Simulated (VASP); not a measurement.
A VASP calculation is set up with these files.

File POSCAR:
```
SrCl2
1
    0.0000000000     3.4900000000     3.4900000000
    3.4900000000     0.0000000000     3.4900000000
    3.4900000000     3.4900000000     0.0000000000
Sr Cl
1 2
Direct
 -0.0100286533   0.0100286533   0.0243553009
  0.2500000000   0.2500000000   0.2500000000
  0.7500000000   0.7500000000   0.7500000000
```

### KPOINTS
```
Automatic mesh
0
Gamma
4 4 4
0 0 0
```

**INCAR**
```
SYSTEM = SrCl2
PREC = Accurate
ENCUT = 400
EDIFF = 1E-6
NELM = 100
ALGO = Normal
LREAL = .FALSE.
LASPH = .TRUE.
ISMEAR = 0
SIGMA = 0.05
GGA = PE
LMAXMIX = 4
LWAVE = .FALSE.
LCHARG = .FALSE.
ISIF = 2
IBRON = 2
NSW = 10
POTIM = 0.5
ISYM = 0
```

POTCAR, in this order: Sr_sv Cl (PBE.64 set). Program: vasp_std.

What VASP printed:

**standard output**
```
...
DAV:  12    -0.127574879591E+02   -0.13056E-04   -0.15807E-05  1320   0.231E-02    0.119E-02
DAV:  13    -0.127574910067E+02   -0.30476E-05   -0.66274E-06  1672   0.143E-02    0.270E-03
DAV:  14    -0.127574910605E+02   -0.53828E-07   -0.21611E-07  1128   0.350E-03
      1 T=     0. E= -.12757490E+02 F= -.12757491E+02 E0= -.12757491E+02  EK= 0.11012E-05 SP= 0.00E+00 SK= 0.00E+00
 bond charge predicted
       N       E                     dE             d eps       ncg     rms          rms(c)
DAV:   1    -0.127574992129E+02   -0.82062E-05   -0.84843E-07  1032   0.619E-03    0.125E-03
DAV:   2    -0.127574991922E+02    0.20719E-07   -0.93920E-08   864   0.232E-03
      2 T=     0. E= -.12757490E+02 F= -.12757499E+02 E0= -.12757499E+02  EK= 0.92697E-05 SP= 0.00E+00 SK= 0.00E+00
 bond charge predicted
 prediction of wavefunctions
       N       E                     dE             d eps       ncg     rms          rms(c)
DAV:   1    -0.127575153680E+02   -0.16155E-04   -0.10375E-06   888   0.807E-03    0.849E-04
DAV:   2    -0.127575153910E+02   -0.23017E-07   -0.15362E-07   832   0.301E-03
      3 T=     0. E= -.12757490E+02 F= -.12757515E+02 E0= -.12757515E+02  EK= 0.25434E-04 SP= 0.00E+00 SK= 0.00E+00
 bond charge predicted
 prediction of wavefunctions
       N       E                     dE             d eps       ncg     rms          rms(c)
DAV:   1    -0.127575395668E+02   -0.24199E-04   -0.77770E-06  1232   0.176E-02    0.173E-03
DAV:   2    -0.127575395863E+02   -0.19481E-07   -0.23452E-07   680   0.397E-03
      4 T=     0. E= -.12757490E+02 F= -.12757540E+02 E0= -.12757540E+02  EK= 0.49598E-04 SP= 0.00E+00 SK= 0.00E+00
 bond charge predicted
 prediction of wavefunctions
       N       E                     dE             d eps       ncg     rms          rms(c)
DAV:   1    -0.127575717386E+02   -0.32172E-04   -0.12962E-05  1248   0.229E-02    0.216E-03
DAV:   2    -0.127575717696E+02   -0.31038E-07   -0.38736E-07   672   0.500E-03
      5 T=     0. E= -.12757490E+02 F= -.12757572E+02 E0= -.12757572E+02  EK= 0.81763E-04 SP= 0.00E+00 SK= 0.00E+00
 bond charge predicted
 prediction of wavefunctions
       N       E                     dE             d eps       ncg     rms          rms(c)
DAV:   1    -0.127576118689E+02   -0.40130E-04   -0.20152E-05  1224   0.287E-02    0.268E-03
DAV:   2    -0.127576119184E+02   -0.49487E-07   -0.61819E-07   760   0.628E-03
      6 T=     0. E= -.12757490E+02 F= -.12757612E+02 E0= -.12757612E+02  EK= 0.12189E-03 SP= 0.00E+00 SK= 0.00E+00
 bond charge predicted
 prediction of wavefunctions
       N       E                     dE             d eps       ncg     rms          rms(c)
DAV:   1    -0.127576599312E+02   -0.48062E-04   -0.28906E-05  1224   0.343E-02    0.323E-03
DAV:   2    -0.127576600058E+02   -0.74578E-07   -0.91833E-07  1000   0.752E-03
      7 T=     1. E= -.12757490E+02 F= -.12757660E+02 E0= -.12757660E+02  EK= 0.16995E-03 SP= 0.00E+00 SK= 0.00E+00
 bond charge predicted
 prediction of wavefunctions
       N       E                     dE             d eps       ncg     rms          rms(c)
DAV:   1    -0.127577158884E+02   -0.55957E-04   -0.39048E-05  1216   0.400E-02    0.382E-03
DAV:   2    -0.127577159898E+02   -0.10137E-06   -0.12452E-06   952   0.882E-03
      8 T=     1. E= -.12757490E+02 F= -.12757716E+02 E0= -.12757716E+02  EK= 0.22591E-03 SP= 0.00E+00 SK= 0.00E+00
 bond charge predicted
 prediction of wavefunctions
       N       E                     dE             d eps       ncg     rms          rms(c)
DAV:   1    -0.127577796995E+02   -0.63811E-04   -0.50923E-05  1216   0.456E-02    0.438E-03
DAV:   2    -0.127577798328E+02   -0.13325E-06   -0.16273E-06  1112   0.100E-02
      9 T=     1. E= -.12757490E+02 F= -.12757780E+02 E0= -.12757780E+02  EK= 0.28971E-03 SP= 0.00E+00 SK= 0.00E+00
 bond charge predicted
 prediction of wavefunctions
       N       E                     dE             d eps       ncg     rms          rms(c)
DAV:   1    -0.127578513127E+02   -0.71613E-04   -0.64142E-05  1200   0.512E-02    0.495E-03
DAV:   2    -0.127578514875E+02   -0.17479E-06   -0.21145E-06  1200   0.114E-02
     10 T=     1. E= -.12757490E+02 F= -.12757851E+02 E0= -.12757851E+02  EK= 0.36133E-03 SP= 0.00E+00 SK= 0.00E+00
 bond charge predicted
 prediction of wavefunctions
 wavefunctions rotated
```

OUTCAR:
```
------------------------ aborting loop because EDIFF is reached ----------------------------------------
  FORCE on cell =-STRESS in cart. coord.  units (eV):
  Direction    XX          YY          ZZ          XY          YZ          ZX
  --------------------------------------------------------------------------------------
  Total        0.6085243      0.6497636      0.6590734      0.0750389     -0.0000301     -0.0000033
  in kB       11.4678558     12.2450258     12.4204722      1.4141339     -0.0005678     -0.0000621
  external PRESSURE =      12.0444513 kB  Pullay stress =       0.0000000 kB
  kinetic pressure (ideal gas correction) =      0.00 kB
  total pressure  =     12.05 kB
  Total+kin.    11.478      12.247      12.421       1.418      -0.001      -0.000
  volume of cell :       85.02
      direct lattice vectors                 reciprocal lattice vectors
     0.000000000  3.490000000  3.490000000    -0.143266476  0.143266476  0.143266476
     3.490000000  0.000000000  3.490000000     0.143266476 -0.143266476  0.143266476
     3.490000000  3.490000000  0.000000000     0.143266476  0.143266476 -0.143266476
 POSITION                                       TOTAL-FORCE (eV/Angst)
 -----------------------------------------------------------------------------------
      0.11959      3.53983      3.49000        -0.326448     -0.141305     -0.000004
      1.74551      1.74522      1.74510         0.162735      0.070496      0.030372
      5.23550      5.23521      5.23489         0.162790      0.070493     -0.030363
 -----------------------------------------------------------------------------------
    total drift:                               -0.000923     -0.000315      0.000006
  FREE ENERGIE OF THE ION-ELECTRON SYSTEM (eV)
  ---------------------------------------------------
  free  energy   TOTEN  =       -12.7578514875 eV

  energy  without entropy=      -12.7578514875  energy(sigma->0) =      -12.75785149
  ENERGY OF THE ELECTRON-ION-THERMOSTAT SYSTEM (eV)
  ---------------------------------------------------
% ion-electron   TOTEN  =       -12.757851  see above
  kinetic energy EKIN   =         0.000361
  kin. lattice  EKIN_LAT=         0.000000  (temperature    1.40 K)
  nose potential ES     =         0.000000
  nose kinetic   EPS    =         0.000000
  ---------------------------------------------------
  total energy   ETOTAL =       -12.757490 eV
```
(Selected blocks of OUTCAR.)

**Question.** The run ends quietly. Is anything wrong with it?

**Answer.** The cause: IBRION is misspelt, so VASP ignores the line and takes its default. The run ends without an error. Against the sound run, the energy per atom (σ→0) rises by 0.008 eV/atom; the pressure rises by 0.20 GPa; the largest force increases by 0.350 eV/Å. To mend it, set IBRION = 2, set NSW = 40, set EDIFFG = -0.01, remove IBRON, remove POTIM, remove ISYM.

The mended run (PBE GGA, plane waves, VASP's PBE PAW potentials (set 64)) converges, and its OSZICAR ends with
```
   7 F= -.12780525E+02 E0= -.12780525E+02  d E =-.232850E-03
```

The compound is SrCl2 in the fluorite structure. The cell was not relaxed at this level, atoms are displaced from their ideal sites.
